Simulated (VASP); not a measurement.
Level of theory: PBEsol GGA, VASP's PBE PAW potentials (set 64) (plane waves; VASP).

The input files of a VASP run:

### KPOINTS
```
Automatic mesh
0
Gamma
7 7 7
```

**POSCAR**
```
GeMo3
1
    4.9062652711    -0.0000000000     0.0000000000
    0.0000000000     4.9062652711    -0.0000000000
   -0.0000000000     0.0000000000     4.9062652711
Mo Ge
6 2
Direct
  0.2500000000   0.0000000000   0.5000000000
  0.7500000000   0.0000000000   0.5000000000
  0.0000000000   0.5000000000   0.2500000000
  0.0000000000   0.5000000000   0.7500000000
  0.5000000000   0.2500000000   0.0000000000
  0.5000000000   0.7500000000   0.0000000000
  0.0000000000   0.0000000000   0.0000000000
  0.5000000000   0.5000000000   0.5000000000
```

**INCAR**
```
! general
SYSTEM   =  GeMo3
PREC     =  Accurate
ENCUT    =  400
LREAL    =  .False.
LASPH    =  .True.

! electronic loop
EDIFF    =  1E-7
NELM     =  100
ALGO     =  Normal
LMAXMIX  =  4

! smearing
ISMEAR   =  -5

! functional
GGA      =  PS

! ions
ISIF     =  2

! output
LWAVE    =  .False.
LCHARG   =  .True.
LORBIT   =  11
NEDOS    =  601

! other
LEFG     =  .True.
```

POTCAR, in this order: Mo_sv Ge_d (PBE.64 set). Program: vasp_std.

What VASP printed:

**OSZICAR**
```
       N       E                     dE             d eps       ncg     rms          rms(c)
DAV:   1     0.142657158511E+04    0.14266E+04   -0.53078E+04  4023   0.299E+03
DAV:   2     0.104441797286E+03   -0.13221E+04   -0.12746E+04  2840   0.824E+02
DAV:   3    -0.722368708592E+02   -0.17668E+03   -0.16530E+03  2994   0.202E+02
DAV:   4    -0.859256834455E+02   -0.13689E+02   -0.13221E+02  3408   0.551E+01
DAV:   5    -0.863453776841E+02   -0.41969E+00   -0.41640E+00  3344   0.989E+00    0.440E+01
DAV:   6    -0.825796954007E+02    0.37657E+01   -0.10867E+01  2978   0.145E+01    0.126E+01
DAV:   7    -0.821953246101E+02    0.38437E+00   -0.14727E+00  3288   0.535E+00    0.278E+00
DAV:   8    -0.821389218636E+02    0.56403E-01   -0.17637E-01  3698   0.245E+00    0.327E-01
DAV:   9    -0.821369833267E+02    0.19385E-02   -0.19307E-02  3776   0.946E-01    0.229E-01
DAV:  10    -0.821368359870E+02    0.14734E-03   -0.18869E-03  3623   0.355E-01    0.889E-02
DAV:  11    -0.821368757655E+02   -0.39779E-04   -0.11333E-04  3728   0.743E-02    0.345E-02
DAV:  12    -0.821368757535E+02    0.12049E-07   -0.18566E-05  3141   0.221E-02    0.625E-03
DAV:  13    -0.821368711879E+02    0.45655E-05   -0.15913E-06  3216   0.844E-03    0.196E-03
DAV:  14    -0.821368708236E+02    0.36432E-06   -0.56587E-08  1936   0.201E-03    0.423E-04
DAV:  15    -0.821368710638E+02   -0.24019E-06   -0.15196E-08  1928   0.107E-03    0.191E-04
DAV:  16    -0.821368710910E+02   -0.27212E-07   -0.49002E-09  1808   0.392E-04
   1 F= -.82136871E+02 E0= -.82136871E+02  d E =0.000000E+00
```

### OUTCAR
```
------------------------ aborting loop because EDIFF is reached ----------------------------------------
  FORCE on cell =-STRESS in cart. coord.  units (eV):
  Direction    XX          YY          ZZ          XY          YZ          ZX
  --------------------------------------------------------------------------------------
  Total       -0.1960640     -0.1960640     -0.1960640      0.0000000      0.0000000      0.0000000
  in kB       -2.6598391     -2.6598391     -2.6598391      0.0000000      0.0000000      0.0000000
  external PRESSURE =      -2.6598391 kB  Pullay stress =       0.0000000 kB
  volume of cell :      118.10
      direct lattice vectors                 reciprocal lattice vectors
     4.906265271  0.000000000  0.000000000     0.203821022  0.000000000  0.000000000
     0.000000000  4.906265271  0.000000000     0.000000000  0.203821022  0.000000000
     0.000000000  0.000000000  4.906265271     0.000000000  0.000000000  0.203821022
  FREE ENERGIE OF THE ION-ELECTRON SYSTEM (eV)
  ---------------------------------------------------
  free  energy   TOTEN  =       -82.1368710910 eV

  energy  without entropy=      -82.1368710910  energy(sigma->0) =      -82.13687109

 total charge

# of ion       s       p       d       tot
------------------------------------------
    1        2.328   6.193   4.100  12.621
    2        2.328   6.193   4.100  12.621
    3        2.328   6.193   4.100  12.621
    4        2.328   6.193   4.100  12.621
    5        2.328   6.193   4.100  12.621
    6        2.328   6.193   4.100  12.621
    7        1.064   1.348  10.127  12.539
    8        1.064   1.348  10.127  12.539
--------------------------------------------------
tot         16.096  39.852  44.855 100.803

 Electric field gradients after diagonalization (V/A^2)
 (convention: |V_zz| > |V_xx| > |V_yy|)
----------------------------------------------------------------------
 ion       V_xx      V_yy      V_zz     asymmetry (V_yy - V_xx)/ V_zz
----------------------------------------------------------------------
   1     -16.373   -16.373    32.746       0.000
   2     -16.373   -16.373    32.746       0.000
   3     -16.373   -16.373    32.746       0.000
   4     -16.373   -16.373    32.746       0.000
   5     -16.373   -16.373    32.746       0.000
   6     -16.373   -16.373    32.746       0.000
   7       0.000     0.000    -0.000       0.028
   8       0.000     0.000    -0.000       0.147
```
(Selected blocks of OUTCAR.)

For a metal the tetrahedron method with Blöchl corrections gives inexact stress and forces.

The structure was generated: GeMo3 was put into the A15 type (Pm-3n), which need not be its known phase. It was relaxed first, which changed the volume by -9 %.
